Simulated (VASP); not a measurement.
All values below come from PBEsol GGA, VASP's PBE PAW potentials (set 64) (plane waves; VASP).

VASP ran on this input.

**KPOINTS**
```
Automatic mesh
0
Gamma
8 8 8
0 0 0
```

### INCAR
```
LCHARG = F
SYSTEM = NaI
ISMEAR = 0
NELM = 100
EDIFF = 1E-7   ! SCF stop (eV)
PREC = Accurate
ISIF = 2   ! forces and stress, cell fixed
SIGMA = 0.05
ENCUT = 480   ! plane-wave cut-off (eV)
LWAVE = F
LASPH = T   ! aspherical one-centre terms
GGA = PS
LMAXMIX = 4   ! l cut-off of mixed one-centre charges
LREAL = F
ALGO = Normal   ! blocked Davidson
```

File POSCAR:
```
NaI
1
    0.0000000000     3.1980132894     3.1980132894
    3.1980132894     0.0000000000     3.1980132894
    3.1980132894     3.1980132894     0.0000000000
Na I
1 1
Direct
  0.0000000000   0.0000000000   0.0000000000
  0.4687305865   0.4687305865   0.5312694135
```

POTCAR, in this order: Na_pv I (PBE.64 set). Program: vasp_std.

The run wrote:

File OSZICAR:
```
       N       E                     dE             d eps       ncg     rms          rms(c)
DAV:   1     0.777061922081E+02    0.77706E+02   -0.66075E+03  1306   0.108E+03
DAV:   2     0.806343262319E+00   -0.76900E+02   -0.71996E+02  1396   0.232E+02
DAV:   3    -0.553429121933E+01   -0.63406E+01   -0.62981E+01  1575   0.684E+01
DAV:   4    -0.571099242816E+01   -0.17670E+00   -0.17659E+00  1605   0.118E+01
DAV:   5    -0.571578179080E+01   -0.47894E-02   -0.47892E-02  1553   0.202E+00    0.145E+00
DAV:   6    -0.565701993261E+01    0.58762E-01   -0.79337E-02  1508   0.242E+00    0.964E-01
DAV:   7    -0.564661047479E+01    0.10409E-01   -0.60111E-02  1515   0.183E+00    0.506E-01
DAV:   8    -0.564757941394E+01   -0.96894E-03   -0.34173E-03  1385   0.685E-01    0.963E-02
DAV:   9    -0.564755043924E+01    0.28975E-04   -0.10994E-04  1490   0.145E-01    0.291E-02
DAV:  10    -0.564755616503E+01   -0.57258E-05   -0.23956E-05  1524   0.699E-02    0.663E-03
DAV:  11    -0.564755606065E+01    0.10438E-06   -0.29890E-06  1490   0.231E-02    0.247E-03
DAV:  12    -0.564755616777E+01   -0.10712E-06   -0.30279E-07  1460   0.433E-03    0.625E-04
DAV:  13    -0.564755617851E+01   -0.10739E-07   -0.93116E-09   820   0.866E-04
   1 F= -.56475562E+01 E0= -.56475562E+01  d E =-.466673E-18
```

OUTCAR:
```
------------------------ aborting loop because EDIFF is reached ----------------------------------------
  FORCE on cell =-STRESS in cart. coord.  units (eV):
  Direction    XX          YY          ZZ          XY          YZ          ZX
  --------------------------------------------------------------------------------------
  Total        0.0090459      0.0090459      0.3640194      0.0000000      0.0000000      0.0000000
  in kB        0.2215599      0.2215599      8.9158827      0.0000000      0.0000000      0.0000000
  external PRESSURE =       3.1196675 kB  Pullay stress =       0.0000000 kB
  volume of cell :       65.41
      direct lattice vectors                 reciprocal lattice vectors
     0.000000000  3.198013289  3.198013289    -0.156347068  0.156347068  0.156347068
     3.198013289  0.000000000  3.198013289     0.156347068 -0.156347068  0.156347068
     3.198013289  3.198013289  0.000000000     0.156347068  0.156347068 -0.156347068
 POSITION                                       TOTAL-FORCE (eV/Angst)
 -----------------------------------------------------------------------------------
      0.00000      0.00000      0.00000         0.000000      0.000000     -0.237781
      3.19801      3.19801      2.99801         0.000000      0.000000      0.237781
 -----------------------------------------------------------------------------------
    total drift:                               -0.000001     -0.000001     -0.000040
  FREE ENERGIE OF THE ION-ELECTRON SYSTEM (eV)
  ---------------------------------------------------
  free  energy   TOTEN  =        -5.6475561785 eV

  energy  without entropy=       -5.6475561785  energy(sigma->0) =       -5.64755618
```
(Selected blocks of OUTCAR.)

### OUTCAR
```
 val. band max:        0.9681433742   @ k =   0.0000   0.0000   0.0000

 cond. band min:       4.5729344258   @ k =   0.0000   0.0000   0.0000


 Fermi energy:         1.2558473120

 k-point     1 :       0.0000    0.0000    0.0000
  band No.  band energies     occupation
      1     -21.2307      2.00000
      2     -21.2279      2.00000
      3     -21.2279      2.00000
      4     -10.1860      2.00000
      5       0.9531      2.00000
      6       0.9681      2.00000
      7       0.9681      2.00000
      8       4.5729      0.00000
      9       8.8141      0.00000
     10       8.8141      0.00000
     11       8.8295      0.00000

 k-point     2 :       0.1250    0.0000    0.0000
  band No.  band energies     occupation
      1     -21.2313      2.00000
      2     -21.2286      2.00000
      3     -21.2280      2.00000
      4     -10.1381      2.00000
      5       0.4625      2.00000
      6       0.9099      2.00000
      7       0.9195      2.00000
      8       5.1174      0.00000
      9       8.4291      0.00000
     10       8.9750      0.00000
     11       8.9878      0.00000

 k-point     3 :       0.2500    0.0000    0.0000
  band No.  band energies     occupation
      1     -21.2331      2.00000
      2     -21.2294      2.00000
      3     -21.2282      2.00000
      4     -10.0177      2.00000
      5      -0.4280      2.00000
      6       0.7987      2.00000
      7       0.8079      2.00000
      8       5.8558      0.00000
      9       8.4291      0.00000
     10       8.8923      0.00000
     11       8.9181      0.00000

 k-point     4 :       0.3750    0.0000    0.0000
  band No.  band energies     occupation
      1     -21.2353      2.00000
      2     -21.2298      2.00000
      3     -21.2284      2.00000
      4      -9.8895      2.00000
      5      -1.1218      2.00000
      6       0.6947      2.00000
      7       0.7035      2.00000
      8       5.9676      0.00000
      9       8.5221      0.00000
...
```

Unless said otherwise, spin-orbit coupling is left out, though it shifts the bands of the heavy elements here.

The compound is NaI in the rock salt structure. This cell was strained or had an atom moved on purpose.
